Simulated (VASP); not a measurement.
A convergence study with VASP on SiC (zinc blende): one setting is varied, all else stays as given below, so the limit is that of these other settings.

```
CELL_PARAMETERS angstrom
      0.00000     2.18000     2.18000
      2.18000     0.00000     2.18000
      2.18000     2.18000     0.00000
ATOMIC_POSITIONS crystal
  Si 0.00000 0.00000 0.00000
  C  0.25000 0.25000 0.25000
```

The numbers are results of PBEsol GGA, VASP's PBE PAW potentials (set 64) (plane waves; VASP), not measurements. The tightest run used: 700 eV cut-off, 16×16×16 Monkhorst-Pack mesh, Gaussian smearing of 0.050 eV, potentials Si C.

Problem. The settings run are 1×1×1 mesh; 2×2×2 mesh; 3×3×3 mesh; 4×4×4 mesh; 5×5×5 mesh; 6×6×6 mesh; 7×7×7 mesh; 8×8×8 mesh; 9×9×9 mesh; 10×10×10 mesh; 11×11×11 mesh; 12×12×12 mesh; 13×13×13 mesh; 14×14×14 mesh; 15×15×15 mesh; 16×16×16 mesh. From which on does the stress (every component) stay within 0.2 GPa of the tightest run?

Solution. From 4×4×4 mesh on: it is off by 0.01 there and by no more than 0.2 in any finer run, while 3×3×3 mesh is off by 1.58.
| setting | E (eV/atom) | pressure (GPa) | irreducible k-points | difference judged (GPa) |
|---|---|---|---|---|
| 1×1×1 mesh | 1.2758 | 39.82 | 1 | 40.14 |
| 2×2×2 mesh | -7.8954 | 0.21 | 2 | 0.53 |
| 3×3×3 mesh | -7.7002 | 1.27 | 4 | 1.58 |
| 4×4×4 mesh | -7.9589 | -0.31 | 10 | 0.01 |
| 5×5×5 mesh | -7.9409 | -0.19 | 10 | 0.12 |
| 6×6×6 mesh | -7.9595 | -0.32 | 28 | 0.00 |
| 7×7×7 mesh | -7.9576 | -0.30 | 20 | 0.02 |
| 8×8×8 mesh | -7.9595 | -0.32 | 60 | 0.00 |
| 9×9×9 mesh | -7.9593 | -0.31 | 35 | 0.00 |
| 10×10×10 mesh | -7.9595 | -0.32 | 110 | 0.00 |
| 11×11×11 mesh | -7.9595 | -0.32 | 56 | 0.00 |
| 12×12×12 mesh | -7.9595 | -0.32 | 182 | 0.00 |
| 13×13×13 mesh | -7.9595 | -0.32 | 84 | 0.00 |
| 14×14×14 mesh | -7.9595 | -0.32 | 280 | 0.00 |
| 15×15×15 mesh | -7.9595 | -0.32 | 120 | 0.00 |
| 16×16×16 mesh | -7.9595 | -0.32 | 408 | 0.00 |

Left out are rungs that failed or repeat a setting and relaxations that didn't move; long series are thinned to 24 rows.

The compound is SiC in the zinc blende structure. The cell was not relaxed at this level.
